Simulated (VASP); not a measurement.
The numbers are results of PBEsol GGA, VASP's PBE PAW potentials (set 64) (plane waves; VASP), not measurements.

Input for VASP

POSCAR:
```
Mg
1
    3.1720200000     0.0000000000     0.0000000000
   -1.5860100000     2.7470500000     0.0000000000
    0.0000000000     0.0000000000     5.1412000000
Mg
2
Direct
  0.3401290000   0.6713730000   0.2486100000
  0.6598710000   0.3286270000   0.7513900000
```

### KPOINTS
```
Automatic mesh
0
Gamma
6 6 6
0 0 0
```

INCAR:
```
! general
SYSTEM  =  Mg
PREC    =  Accurate
ENCUT   =  240   ! plane-wave cut-off (eV)
LREAL   =  .False.   ! projection in real space or not
LASPH   =  .True.   ! aspherical one-centre terms

! electronic loop
EDIFF   =  1E-6
NELM    =  100
ALGO    =  Normal

! smearing
ISMEAR  =  -1   ! Fermi-Dirac
SIGMA   =  0.272   ! width (eV)

! functional
GGA     =  PS   ! PBEsol

! ions
IBRION  =  2
NSW     =  50   ! most ionic steps
ISIF    =  3   ! ions, shape and volume
EDIFFG  =  -0.01

! output
LWAVE   =  .False.
LCHARG  =  .False.
```

POTCAR, in this order: Mg (PBE.64 set). Program: vasp_std.

Output of the run:

### OSZICAR
```
       N       E                     dE             d eps       ncg     rms          rms(c)
DAV:   1    -0.190774508748E+01   -0.19077E+01   -0.82484E+02  1362   0.251E+02
DAV:   2    -0.352412678707E+01   -0.16164E+01   -0.15191E+01  1884   0.199E+01
DAV:   3    -0.353276602685E+01   -0.86392E-02   -0.85946E-02  1722   0.195E+00
DAV:   4    -0.353278357972E+01   -0.17553E-04   -0.17551E-04  2010   0.743E-02
DAV:   5    -0.353278363627E+01   -0.56554E-07   -0.56637E-07  1734   0.277E-03    0.958E-01
DAV:   6    -0.352261877850E+01    0.10165E-01   -0.55620E-04  1734   0.166E-01    0.610E-01
DAV:   7    -0.351326488525E+01    0.93539E-02   -0.21571E-03  1446   0.320E-01    0.314E-02
DAV:   8    -0.351326554152E+01   -0.65627E-06   -0.42347E-05  1956   0.349E-02    0.900E-03
DAV:   9    -0.351326494374E+01    0.59778E-06   -0.20060E-06  1590   0.959E-03
   1 F= -.35132649E+01 E0= -.33995585E+01  d E =-.351326E+01
       N       E                     dE             d eps       ncg     rms          rms(c)
DAV:   1    -0.351472908548E+01   -0.14635E-02   -0.55907E-03  1944   0.440E-01    0.230E-02
DAV:   2    -0.351471749058E+01    0.11595E-04   -0.48136E-05  1704   0.491E-02    0.144E-02
DAV:   3    -0.351470806800E+01    0.94226E-05   -0.90068E-06  1854   0.119E-02    0.215E-03
DAV:   4    -0.351470765171E+01    0.41628E-06   -0.84947E-07  1008   0.481E-03
   2 F= -.35147077E+01 E0= -.34007878E+01  d E =-.144271E-02
       N       E                     dE             d eps       ncg     rms          rms(c)
DAV:   1    -0.351501558728E+01   -0.30752E-03   -0.27441E-03  1932   0.307E-01    0.161E-02
DAV:   2    -0.351500956417E+01    0.60231E-05   -0.23536E-05  1710   0.342E-02    0.101E-02
DAV:   3    -0.351500456326E+01    0.50009E-05   -0.44996E-06  1860   0.838E-03    0.150E-03
DAV:   4    -0.351500433143E+01    0.23183E-06   -0.41862E-07   894   0.336E-03
   3 F= -.35150043E+01 E0= -.34009228E+01  d E =-.173939E-02
       N       E                     dE             d eps       ncg     rms          rms(c)
DAV:   1    -0.351529201377E+01   -0.28745E-03   -0.12429E-03  1908   0.198E-01    0.101E-02
DAV:   2    -0.351529060533E+01    0.14084E-05   -0.18497E-05  1746   0.294E-02    0.616E-03
DAV:   3    -0.351528970657E+01    0.89876E-06   -0.30030E-06  1698   0.658E-03
   4 F= -.35152897E+01 E0= -.34016857E+01  d E =-.285375E-03
       N       E                     dE             d eps       ncg     rms          rms(c)
DAV:   1    -0.351546230418E+01   -0.17170E-03   -0.31299E-03  1896   0.315E-01    0.161E-02
DAV:   2    -0.351545870063E+01    0.36035E-05   -0.46019E-05  1758   0.466E-02    0.982E-03
DAV:   3    -0.351545625453E+01    0.24461E-05   -0.74377E-06  1806   0.104E-02    0.219E-03
DAV:   4    -0.351545618241E+01    0.72119E-07   -0.68132E-07  1068   0.459E-03
   5 F= -.35154562E+01 E0= -.34025951E+01  d E =-.451851E-03
       N       E                     dE             d eps       ncg     rms          rms(c)
DAV:   1    -0.351545652865E+01   -0.27412E-06   -0.49728E-06  1848   0.125E-02    0.656E-04
DAV:   2    -0.351545650653E+01    0.22118E-07   -0.67929E-08   846   0.182E-03
   6 F= -.35154565E+01 E0= -.34025656E+01  d E =-.452175E-03
       N       E                     dE             d eps       ncg     rms          rms(c)
DAV:   1    -0.351548714369E+01   -0.30615E-04   -0.92678E-05  1626   0.713E-02    0.185E-03
DAV:   2    -0.351548716492E+01   -0.21227E-07   -0.34705E-07  1842   0.458E-03
   7 F= -.35154872E+01 E0= -.34025519E+01  d E =-.306584E-04
       N       E                     dE             d eps       ncg     rms          rms(c)
DAV:   1    -0.351553878710E+01   -0.51643E-04   -0.83288E-04  1650   0.213E-01    0.549E-03
DAV:   2    -0.351553916890E+01   -0.38180E-06   -0.30786E-06  1998   0.135E-02
   8 F= -.35155392E+01 E0= -.34024701E+01  d E =-.826624E-04
```

File OUTCAR:
```
------------------------ aborting loop because EDIFF is reached ----------------------------------------
  FORCE on cell =-STRESS in cart. coord.  units (eV):
  Direction    XX          YY          ZZ          XY          YZ          ZX
  --------------------------------------------------------------------------------------
  Total        0.0016136     -0.0135128     -0.0043570      0.0082115     -0.0006136     -0.0005902
  in kB        0.0569583     -0.4769863     -0.1537968      0.2898560     -0.0216609     -0.0208329
  external PRESSURE =      -0.1912749 kB  Pullay stress =       0.0000000 kB
  volume of cell :       45.39
      direct lattice vectors                 reciprocal lattice vectors
     3.190883589 -0.009749481  0.000161057     0.313945651  0.180935006 -0.000024805
    -1.603886468  2.782950596  0.000063035     0.001099843  0.359964717 -0.000018287
     0.000255102  0.000259340  5.120334727    -0.000009888 -0.000010123  0.195299733
 POSITION                                       TOTAL-FORCE (eV/Angst)
 -----------------------------------------------------------------------------------
      0.00116      1.85803      1.28058        -0.004028     -0.003759     -0.002467
      1.58609      0.91543      3.83998         0.004028      0.003759      0.002467
 -----------------------------------------------------------------------------------
    total drift:                                0.000000     -0.000000      0.000000
  FREE ENERGIE OF THE ION-ELECTRON SYSTEM (eV)
  ---------------------------------------------------
  free  energy   TOTEN  =        -3.5155391689 eV

  energy  without entropy=       -3.2894010802  energy(sigma->0) =       -3.40247012

 reached required accuracy - stopping structural energy minimisation
```
(Selected blocks of OUTCAR.)

File CONTCAR:
```
Mg
   1.00000000000000
     3.1908835894892902   -0.0097494806161903    0.0001610565006277
    -1.6038864684597969    2.7829505956857847    0.0000630351106384
     0.0002551016470031    0.0002593398336518    5.1203347274431321
  Mg
     2
Direct
     0.3365143200392773    0.6688022731354136    0.2500775302355212
     0.6634856799607227    0.3311977268645864    0.7499224697644788
```

OUTCAR:
```
 val. band max:        2.5721092439   @ k =   0.3333   0.3333   0.3333

 cond. band min:       2.8162669348   @ k =   0.3333   0.3333   0.5000


 Fermi energy:         2.6483816355

 k-point     1 :       0.0000    0.0000    0.0000
  band No.  band energies     occupation
      1      -4.3256      2.00000
      2       1.0249      1.99490
      3       1.5501      1.96534
      4      13.4145      0.00000
      5      13.5308      0.00000
      6      13.5944      0.00000

 k-point     2 :       0.1667    0.0000    0.0000
  band No.  band energies     occupation
      1      -3.7766      2.00000
      2       1.5264      1.96818
      3       2.0775      1.78161
      4       8.8176      0.00000
      5      11.1651      0.00000
      6      11.8901      0.00000

 k-point     3 :       0.0000    0.1667    0.0000
  band No.  band energies     occupation
      1      -3.7838      2.00000
      2       1.5198      1.96894
      3       2.0704      1.78660
      4       8.6566      0.00000
      5      11.3296      0.00000
      6      11.9685      0.00000

 k-point     4 :      -0.1667    0.1667    0.0000
  band No.  band energies     occupation
      1      -3.7824      2.00000
      2       1.5211      1.96879
      3       2.0718      1.78560
      4       8.6891      0.00000
      5      11.2926      0.00000
      6      11.9571      0.00000

 k-point     5 :       0.3333    0.0000    0.0000
  band No.  band energies     occupation
      1      -2.1490      2.00000
      2       3.0334      0.39079
      3       3.3251      0.15341
      4       4.6047      0.00150
      5       9.1143      0.00000
      6       9.2550      0.00000

 k-point     6 :       0.0000    0.3333    0.0000
  band No.  band energies     occupation
      1      -2.1772      2.00000
      2       3.0068      0.42243
      3       3.2777      0.17998
      4       4.5200      0.00205
      5       9.0080      0.00000
      6       9.2343      0.00000
...
```

At this cut-off the stress carries a Pulay error, which pulls relaxed volumes low.

The structure comes from a computed database's Mg entry; how it stands against other phases isn't given here. In the starting cell atoms are displaced from their ideal sites. This run relaxes it. The displaced start leaves inversion as the only point symmetry, and the run stops once forces are below 0.01 eV/Å, with the cell still slightly skewed (a = 3.191 Å, b = 3.212 Å, γ = 120.13°). That is a remnant of the start and the loose stop, not a real distortion of hexagonal close-packed Mg. Mg is a metal: the "val. band max" and "cond. band min" lines give only the mesh's levels next to the Fermi energy, not a band gap. The k-mesh is coarse (spacing up to 0.38 per Å, 2π included), so the numbers may not be converged in it. The run is one of a series of settings (EDIFFG = -0.01, ENCUT = 240, IBRION = 2, ISIF = 3, ISMEAR = -1, NSW = 50, SIGMA = 0.272, KPOINTS 6×6×6 Γ-centred mesh against the base run), some of them coarse on purpose.
